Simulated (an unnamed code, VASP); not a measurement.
# CoSi2 (CoSi2 strained to the junction's net): VASP beside the unnamed code, part 2 of 2

One calculation is typed for both programs; each brings its own data sets. How far apart do they land? The cell is generated by rule, not measured, and may not be a known phase. Of the first pair: The structure shown is the start of the unnamed-code relaxation below; VASP solves that cell, so the two are compared at the walk's first step.

VASP 6.6.1 and the unnamed code.

So far: The starting structure; the unnamed code: relaxation, PBE; VASP: single point, PBE, start cell, pair 1.

## Step 3: VASP: single point, PBE, start cell, pair 1 (continued)

Level of this step: PBE, no spin polarisation; plane waves and PAW (Si, Co); invented cell (VASP).

Numbers of over 12 decimals in the logs are rounded to 6 here.

OUTCAR, selected parts (step 3):

```text
ion  position               nearest neighbor table
   1  0.000  0.000  0.000-   9 2.30   7 2.35   7 2.35   7 2.35   6 2.70   2 2.70   6 2.70   2 2.70
                             6 2.70   2 2.70
   2  0.333  0.667  0.167-   8 2.30   7 2.35   7 2.35   7 2.35   3 2.70   3 2.70   1 2.70   1 2.70
                             1 2.70   3 2.70
   3  0.667  0.333  0.333-   7 2.30   8 2.35   8 2.35   8 2.35   2 2.70   2 2.70   4 2.70   4 2.70
                             4 2.70   2 2.70
   4  0.000  0.000  0.500-   9 2.30   8 2.35   8 2.35   8 2.35   5 2.70   3 2.70   5 2.70   3 2.70
                             5 2.70   3 2.70
   5  0.333  0.667  0.667-   8 2.30   9 2.35   9 2.35   9 2.35   4 2.70   4 2.70   4 2.70   6 2.70
                             6 2.70   6 2.70
   6  0.667  0.333  0.833-   7 2.30   9 2.35   9 2.35   9 2.35   1 2.70   1 2.70   1 2.70   5 2.70
                             5 2.70   5 2.70
   7  0.667  0.333  0.083-   3 2.30   6 2.30   2 2.35   2 2.35   1 2.35   1 2.35   1 2.35   2 2.35

  LATTYP: Found a hexagonal cell.
 ALAT       =     3.8430000000
 C/A-ratio  =     2.3921610721

 Subroutine GETGRP returns: Found 12 space group operations
 (whereof  6 operations were pure point group operations)

The static configuration has the point symmetry C_3v.
 The point group associated with its full space group is D_3d.

 Found     50 irreducible k-points:

   k-points           NKPTS =     50   k-points in BZ     NKDIM =     50   number of bands    NBANDS=     34

   dimension x,y,z NGX =    30 NGY =   30 NGZ =   70
   dimension x,y,z NGXF=    60 NGYF=   60 NGZF=  140

   ENCUT  =  520.0 eV  38.22 Ry    6.18 a.u.   7.15  7.15 17.09*2*pi/ulx,y,z

   NELECT =      51.0000    total number of electrons

 k-points in reciprocal lattice and weights: Automatic mesh
   0.00000000  0.00000000  0.00000000       0.002
   0.08333333  0.00000000  0.00000000       0.014
   0.16666667  0.00000000  0.00000000       0.014
   0.25000000 -0.00000000  0.00000000       0.014
   0.33333333  0.00000000  0.00000000       0.014
   0.41666667  0.00000000  0.00000000       0.014
   0.50000000 -0.00000000  0.00000000       0.007
   0.08333333  0.08333333  0.00000000       0.014
   0.16666667  0.08333333  0.00000000       0.028
[...]
-0.25000000 -0.41666667  0.33333333       0.028
   0.33333333  0.33333333  0.33333333       0.009

 average (electrostatic) potential at core
       1 -79.7464       2 -79.7464       3 -79.7464       4 -79.7464       5 -79.7464
       6 -79.7464       7 -78.5002       8 -78.5002       9 -78.5002

 E-fermi :   9.8146

 k-point     1 :       0.0000    0.0000    0.0000
  band No.  band energies     occupation
    ...
     16       7.8664      2.00000
     17       7.9824      2.00000
     18       7.9824      2.00000
     19       8.1982      2.00000
     20       8.1982      2.00000
     21      10.1871      0.04711
     22      10.1871      0.04711
     23      10.1871      0.04711
     24      10.1871      0.04711
     25      10.3548      0.00898
    ...

 k-point     2 :       0.0833    0.0000    0.0000
  band No.  band energies     occupation
    ...
     18       8.1017      2.00000
     19       8.1516      2.00000
     20       8.1554      2.00000
     21       9.5520      1.86507
     22       9.6925      1.54445
     23      10.1929      0.04451
     24      10.4449      0.00365
     25      10.4563      0.00326
     26      11.8830      0.00000
     27      11.9644      0.00000
    ...

 k-point     3 :       0.1667    0.0000    0.0000
  band No.  band energies     occupation
    ...
     19       8.2357      2.00000
     20       8.2687      2.00000
     21       9.0293      1.99922
     22       9.1643      1.99701
     23       9.7457      1.33162
     24      10.1442      0.07142
     25      10.3746      0.00737
     26      11.2258      0.00000
     27      11.2942      0.00000
     28      11.6747      0.00000
    ...

  Total       -3.9299864     -3.9299872      1.1857871      0.0000000     -0.0000000     -0.0000000
  in kB      -53.5512203    -53.5512323     16.1579051      0.0000000     -0.0000000     -0.0000000
  external PRESSURE =     -30.3148492 kB  Pullay stress =       0.0000000 kB

  energy-cutoff  :      520.00
  volume of cell :      117.58
      direct lattice vectors                 reciprocal lattice vectors
     3.843000000  0.000000000  0.000000000     0.260213375  0.150234245  0.000000000
    -1.921500000  3.328136000  0.000000000     0.000000000  0.300468490  0.000000000
     0.000000000  0.000000000  9.193075000     0.000000000  0.000000000  0.108777531

 POSITION                                       TOTAL-FORCE (eV/Angst)
 -----------------------------------------------------------------------------------
      0.00000      0.00000      0.00000         0.000000      0.000000      0.240144
      0.00000      2.21876      1.53218        -0.000000     -0.000000     -0.240144
      1.92150      1.10938      3.06436         0.000000      0.000000      0.240144
      0.00000      0.00000      4.59654        -0.000000      0.000000     -0.240144
      0.00000      2.21876      6.12872         0.000000      0.000000      0.240144
      1.92150      1.10938      7.66090         0.000000     -0.000000     -0.240144
      1.92150      1.10938      0.76609        -0.000000     -0.000000      0.000000
      0.00000      2.21876      3.83045         0.000000      0.000000      0.000000
      0.00000      0.00000      6.89481        -0.000000      0.000000      0.000000
 -----------------------------------------------------------------------------------
    total drift:                                0.000000     -0.000000     -0.000067

  FREE ENERGIE OF THE ION-ELECTRON SYSTEM (eV)
  ---------------------------------------------------
  free  energy   TOTEN  =       -57.8967155638 eV

  energy  without entropy=      -57.7967315931  energy(sigma->0) =      -57.84672358

 total charge
# of ion       s       p       d       tot
------------------------------------------
    1        0.718   0.859   0.000   1.578
    2        0.718   0.859   0.000   1.578
    3        0.718   0.859   0.000   1.578
    4        0.718   0.859   0.000   1.578
    5        0.718   0.859   0.000   1.578
    6        0.718   0.859   0.000   1.578
    7        0.531   0.696   7.575   8.802
    8        0.531   0.696   7.575   8.802
    9        0.531   0.696   7.575   8.802
--------------------------------------------------
tot          5.902   7.244  22.726  35.873

[... 3 further parts left out ...]
```

This run has no spin polarisation, so a moment on Co, if there is one, isn't seen. Its electron count is odd, so without a moment it is a metal by construction.

## Step 4: Differences

Known differences besides the potentials themselves: the data sets hold 75 valence electrons in the unnamed code (on its default PAW (the set named soft_2) files) and 51 in VASP; the cutoff is 420 eV in the unnamed code and 520 eV in VASP. Total energies have different zeros and are not compared.

Forces (eV/Å; atoms numbered as in POSCAR):

```
atom       unnamed x, y, z          VASP x, y, z
 Si1   0.000, 0.000, 0.240   0.000, 0.000, 0.240
 Si2  0.000, 0.000, -0.240  0.000, 0.000, -0.240
 Si3   0.000, 0.000, 0.240   0.000, 0.000, 0.240
 Si4  0.000, 0.000, -0.240  0.000, 0.000, -0.240
 Si5   0.000, 0.000, 0.240   0.000, 0.000, 0.240
 Si6  0.000, 0.000, -0.240  0.000, 0.000, -0.240
 Co7   0.000, 0.000, 0.000   0.000, 0.000, 0.000
 Co8   0.000, 0.000, 0.000   0.000, 0.000, 0.000
 Co9   0.000, 0.000, 0.000   0.000, 0.000, 0.000
```

The forces differ by 0.1 meV/Å r.m.s., which is 0.1 % of the r.m.s. force of 0.113 eV/Å (both taken over all components).

## Step 5: unnamed code: relaxation, PBE

This run makes the geometry at which the two programs are then compared.

The structure compared here is the end of the unnamed-code relaxation.

This is the run of step 2 again, met here at its other cell.

## Step 6: VASP: single point, PBE, cell relaxed in part, pair 2

The same cell, functional, mesh and smearing now go to VASP, with its own data sets.

Input file INCAR:

```
SYSTEM = CoSi2
PREC = Accurate
ENCUT = 600
EDIFF = 1E-06
NELM = 120
ISMEAR = -1
SIGMA = 0.1
LREAL = .FALSE.
ALGO = Normal
GGA = PE
NBANDS = 34
LASPH = .TRUE.
LORBIT = 11
LWAVE = .FALSE.
LCHARG = .FALSE.
ISIF = 2
GGA_COMPAT = .FALSE.
KPAR = 2
```

Input file POSCAR:

```
CoSi2
1.0
    3.8430000000      0.0000000000      0.0000000000
   -1.9215000000      3.3281356267      0.0000000000
    0.0000000000      0.0000000000      9.1922613289
Si Co
6 3
Direct
    0.0000000000      0.0000000000      0.0022953737
    0.3333333333      0.6666666667      0.1643712930
    0.6666666667      0.3333333333      0.3356287070
    0.0000000000      0.0000000000      0.4977046263
    0.3333333333      0.6666666667      0.6689620403
    0.6666666667      0.3333333333      0.8310379597
    0.6666666667      0.3333333333      0.0833333333
    0.3333333333      0.6666666667      0.4166666667
    0.0000000000      0.0000000000      0.7500000000
```

Input file KPOINTS:

```
Automatic mesh
0
Gamma
12 12 3
0 0 0
```

PAW data sets: Si and Co (PBE family, release 64).

Run with:

```console
> mpirun -np 2 vasp_std
```

Output:

```text
[... set-up lines as in an earlier step ...]
 entering main loop
       N       E                     dE             d eps       ncg     rms          rms(c)
DAV:   1     0.343945093968E+03    0.34395E+03   -0.22981E+04  3400   0.168E+03
DAV:   2    -0.318594020889E+02   -0.37580E+03   -0.36071E+03  3400   0.363E+02
DAV:   3    -0.609106270360E+02   -0.29051E+02   -0.27644E+02  4094   0.114E+02
DAV:   4    -0.621438736007E+02   -0.12332E+01   -0.12211E+01  4238   0.223E+01
[...]
DAV:  14    -0.579115451120E+02    0.95041E-04   -0.34345E-04  5244   0.240E-01    0.214E-02
DAV:  15    -0.579115475391E+02   -0.24271E-05   -0.20309E-05  3846   0.216E-02    0.720E-03
DAV:  16    -0.579115483145E+02   -0.77546E-06   -0.42160E-07  2184   0.631E-03
   1 F= -.57911548E+02 E0= -.57861731E+02  d E =-.996344E-01
```

Hardware: 2 MPI ranks of Intel Xeon 6975P-C (Granite Rapids), shared host.

From OUTCAR (step 6):

```text
  Total       -3.4035768     -3.4035768     -0.1010451      0.0000000     -0.0000000      0.0000000
  in kB      -46.3823096    -46.3823096     -1.3769944      0.0000000     -0.0000000      0.0000000
  external PRESSURE =     -31.3805379 kB  Pullay stress =       0.0000000 kB

 POSITION                                       TOTAL-FORCE (eV/Angst)
 -----------------------------------------------------------------------------------
      0.00000      0.00000      0.02110        -0.000000     -0.000000      0.000502
     -0.00000      2.21876      1.51094         0.000000      0.000000     -0.000502
      1.92150      1.10938      3.08519        -0.000000     -0.000000      0.000502
      0.00000      0.00000      4.57503         0.000000      0.000000     -0.000502
     -0.00000      2.21876      6.14927        -0.000000     -0.000000      0.000502
      1.92150      1.10938      7.63912         0.000000     -0.000000     -0.000502
      1.92150      1.10938      0.76602         0.000000     -0.000000     -0.000000
     -0.00000      2.21876      3.83011         0.000000      0.000000     -0.000000
      0.00000      0.00000      6.89420         0.000000     -0.000000     -0.000000
 -----------------------------------------------------------------------------------
    total drift:                                0.000000     -0.000000      0.000000

  FREE ENERGIE OF THE ION-ELECTRON SYSTEM (eV)
  ---------------------------------------------------
  free  energy   TOTEN  =       -57.9115483145 eV

  energy  without entropy=      -57.8119139018  energy(sigma->0) =      -57.86173111

[... 1 part as in an earlier step ...]

[... 2 further parts left out ...]
[key lines of the parts left out:]
E-fermi :   9.8145
```

The run ends at a pressure of -3.14 GPa, with forces up to 5.0e-4 eV/Å.

## Step 7: Differences

What differs besides the data sets and the points named for the pairs above, as far as they apply: the data sets hold 75 valence electrons in the unnamed code (on its default PAW (the set named soft_2) files) and 51 in VASP; the cutoff is 420 eV in the unnamed code and 600 eV in VASP; the unnamed code's pressure holds a Pulay correction, VASP's none. Total energies have different zeros and are not compared.

Both answers:

```
      quantity  unnamed  VASP  difference
pressure (GPa)   -3.00  -3.14       +0.13
```

## Step 8: Results

```yaml
r_m_s_force_difference_single_point_pbe_start_cell_pair_1: 0.13 meV/Å
difference_in_pressure_single_point_pbe_cell_relaxed_in_part_pair_2: 0.13 GPa
```

In words: The difference in pressure is 0.13 GPa (single point, PBE, cell relaxed in part, pair 2), within the 1 GPa picked in this series as the mark of a large difference. The data sets hold unlike numbers of valence electrons (75 in the unnamed code and 51 in VASP), so part of the differences may come from the potentials. Such differences can come from data sets, numerical settings and the points named under the comparisons, not from the functional's error against experiment.

[Lines on the potential files, build, host, timing and source positions are cut from VASP's logs without a mark.]

[Logs are printed without paths, hosts, clocks, repeated set-up lines and the standing remarks that a program may print on its own settings, such as how far it seeks lower states.]

[Hosts, paths, dates, database ids (printed as entryN), source tags and the programs' standing remarks are cut or masked in the printed files.]

[VASP runs that did not converge can be left out without a line of their own.]
